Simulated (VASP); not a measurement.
An input for Quantum ESPRESSO's pw.x (written as the equivalent of a VASP run, and not itself run):

```
&CONTROL
  calculation = 'scf'
  pseudo_dir = './pseudo'
  outdir = './out'
  tprnfor = .true.
  tstress = .true.
/
&SYSTEM
  ibrav = 0
  nat = 3
  ntyp = 2
  ecutwfc = 84
  occupations = 'smearing'
  smearing = 'methfessel-paxton'
  degauss = 0.00735
  input_dft = 'pbesol'
/
&ELECTRONS
  conv_thr = 7.3e-09
  electron_maxstep = 100
/
ATOMIC_SPECIES
  Te 127.600 Te.upf
  Pt 195.084 Pt.upf
CELL_PARAMETERS angstrom
     2.0234584   -3.5047324   -0.0000000
     2.0234584    3.5047324    0.0000000
    -0.0000000   -0.0000000    5.1151905
ATOMIC_POSITIONS crystal
  Te   0.3333330  0.6666670  0.2628341
  Te   0.6666670  0.3333330  0.7371659
  Pt  -0.0123551 -0.0123551  0.0000000
K_POINTS automatic
  8 8 6 0 0 0
```

Write the VASP files for the same calculation (PBEsol).

One answer among several that fit: 
INCAR:
```
SIGMA=0.1   # width (eV)
ALGO=Normal   # blocked Davidson
LREAL=.FALSE.   # projection in real space or not
PREC=Accurate
EDIFF=1E-7   # SCF stop (eV)
GGA=PS
ISMEAR=1
ENCUT=480   # plane-wave cut-off (eV)
LMAXMIX=6
ISIF=2
LWAVE=.FALSE.
SYSTEM=PtTe2
LCHARG=.FALSE.
LASPH=.TRUE.   # aspherical one-centre terms
NELM=100   # most electronic steps
```

File POSCAR:
```
PtTe2
1
    2.0234584322    -3.5047324297    -0.0000000000
    2.0234584322     3.5047324297     0.0000000000
   -0.0000000000    -0.0000000000     5.1151905067
Te Pt
2 1
Direct
  0.3333330000   0.6666670000   0.2628340777
  0.6666670000   0.3333330000   0.7371659223
 -0.0123550845  -0.0123550845   0.0000000000
```

KPOINTS:
```
Automatic mesh
0
Gamma
8 8 6
0 0 0
```

POTCAR, in this order: Te Pt (PBE.64 set). Program: vasp_std.

What does not carry over: the potentials are each code's own (VASP's PAW set, PseudoDojo norm-conserving files in pw.x), so ENCUT and ecutwfc are chosen apart and not converted; conv_thr bounds pw.x's estimated SCF error, while EDIFF bounds the energy change between steps.

The compound is PtTe2 in the 1T layered structure. This cell was strained or had an atom moved on purpose.
